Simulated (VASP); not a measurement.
**Be3V: single point with PBE**

The system is Be3V.

```
Be V
1.0
     3.33339    0.00000    0.00000
     0.00000    3.33339    0.00000
     0.00000    0.00000    3.33339
Be V
3 1
Direct
  0.00000 0.50000 0.50000
  0.50000 0.00000 0.50000
  0.50000 0.50000 0.00000
  0.00000 0.00000 0.00000
```

The cell was built by a generator and needn't be a form met in nature.

```
Program             : VASP 6.6.1
Task                : single point
Functional          : PBE
Potentials or basis : VASP PAW PBE potentials, release 64 (Be, V_sv)
Cutoff              : 520 eV
k mesh              : 8 × 8 × 8
Occupations         : fermi-dirac, width 0.05 eV
Spin                : collinear spin, ferromagnetic start
Starting moments    : [0.0, 0.0, 0.0, 2.0] μB
```

```json
{"Pressure": "4.2 GPa", "Band gap on the k mesh": "none (metal or under the smearing width)", "Net moment": "0.00 μB per cell", "Valence electrons inside the program's atomic spheres": "Be 1.18; V 11.71"}
```

Levels at points of the mesh, in eV from the Fermi level:
Spin up:
```
           k point  band 5  band 6  band 7  band 8  band 9  band 10  band 11  band 12  band 13  band 14
(0.00, 0.00, 0.00)   -8.87   -1.30   -1.30    0.28    0.28     0.28     1.32     1.32     1.32     7.28
(0.50, 0.00, 0.00)   -6.13   -6.12   -1.43   -1.16   -1.16     1.45     2.04     4.60     4.60     6.14
(0.50, 0.50, 0.00)   -5.29   -3.88   -2.92   -2.92   -0.32    -0.32     2.03     2.60     2.72     5.44
(0.50, 0.50, 0.50)   -3.18   -2.27   -2.27   -2.27   -1.52    -1.52    -1.52     2.18     2.18     6.24
```
Spin down:
| k point | band 5 | band 6 | band 7 | band 8 | band 9 | band 10 | band 11 | band 12 | band 13 | band 14 |
| --- | --- | --- | --- | --- | --- | --- | --- | --- | --- | --- |
| (0.00, 0.00, 0.00) | -8.87 | -1.30 | -1.30 | 0.28 | 0.28 | 0.28 | 1.32 | 1.32 | 1.32 | 7.28 |
| (0.50, 0.00, 0.00) | -6.13 | -6.12 | -1.43 | -1.16 | -1.16 | 1.45 | 2.04 | 4.60 | 4.60 | 6.14 |
| (0.50, 0.50, 0.00) | -5.29 | -3.88 | -2.92 | -2.92 | -0.32 | -0.32 | 2.03 | 2.60 | 2.72 | 5.44 |
| (0.50, 0.50, 0.50) | -3.18 | -2.27 | -2.27 | -2.27 | -1.52 | -1.52 | -1.52 | 2.18 | 2.18 | 6.24 |

It took 36 s on 1 thread of Intel(R) Xeon(R) Platinum 8488C (Sapphire Rapids), with other jobs on the host, peak memory 0.19 GiB.
